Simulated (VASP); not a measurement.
Input of a VASP 6.6.1 run:

INCAR

```
SYSTEM = MnGe3O8
ALGO = Fast
EDIFF = 1E-6
ENCUT = 520
GGA = PE
ISIF = 2
ISMEAR = 0
ISPIN = 2
ISYM = 0
LASPH = .TRUE.
LCHARG = .FALSE.
LDAU = .TRUE.
LDAUJ = 0 0 0
LDAUL = -1 2 -1
LDAUPRINT = 1
LDAUTYPE = 2
LDAUU = 0 3.9 0
LMAXMIX = 4
LORBIT = 11
LREAL = .FALSE.
LWAVE = .FALSE.
MAGMOM = 0 0 0 4.5 0 0 0 0 0 0 0 0
NBANDS = 68
NELM = 150
PREC = Accurate
SIGMA = 0.02
```

KPOINTS

```
k-points
0
G
  3 3 2
  0 0 0
```

Contents of POSCAR:

```
MnGe3O8
1.0
    4.3966000000      0.0000000000      0.0000000000
    0.0000000000      4.3966000000      0.0000000000
    0.0000000000      0.0000000000      5.7252000000
Ge Mn O
3 1 8
Direct
    0.0000000000      0.0000000000      0.0000000000
    0.0000000000      0.0000000000      0.5000000000
    0.5000000000      0.5000000000      0.2500000000
    0.5000000000      0.5000000000      0.7500000000
    0.3063000000      0.3063000000      0.0000000000
    0.3063000000      0.3063000000      0.5000000000
    0.1937000000      0.8063000000      0.2500000000
    0.1937000000      0.8063000000      0.7500000000
    0.6937000000      0.6937000000      0.0000000000
    0.6937000000      0.6937000000      0.5000000000
    0.8063000000      0.1937000000      0.2500000000
    0.8063000000      0.1937000000      0.7500000000
```

Potentials or basis: VASP PAW PBE potentials, release 64 (Ge_d, Mn_pv, O).

The run is started by

```console
$ cat potpaw_PBE.64/Ge_d/POTCAR potpaw_PBE.64/Mn_pv/POTCAR potpaw_PBE.64/O/POTCAR > POTCAR
$ mpirun -np 1 vasp_std > vasp.out
```

Question: What does it give for the net moment?

Answer: 3.00 μB per cell.

Question: Estimate the pressure.

Answer: 13.8 GPa.

Question: What does it give for the site moments?

Answer: Ge +0.01, +0.02; Mn +2.96; O -0.01, +0.00, -0.02 μB.

Question: Predict the largest force.

Answer: 0.336 eV/Å.

Eigenvalues of the final occupation matrices:
```tsv
site	spin	trace	eigenvalues
site 4 d	1	3.89	0.47 0.51 0.96 0.97 0.97
site 4 d	2	0.97	0.06 0.12 0.12 0.32 0.35
```

Caveat: the k mesh is coarse (spacing up to 0.55 Å⁻¹), so the values aren't converged. The state reached can hang on the start; a lower one may exist.

Time and hardware: the PBE+U single point behind this (12 atoms in its input) took 3 min on one MPI rank of Intel Xeon Platinum 8488C (Sapphire Rapids). The host was shared, so the time is rough.
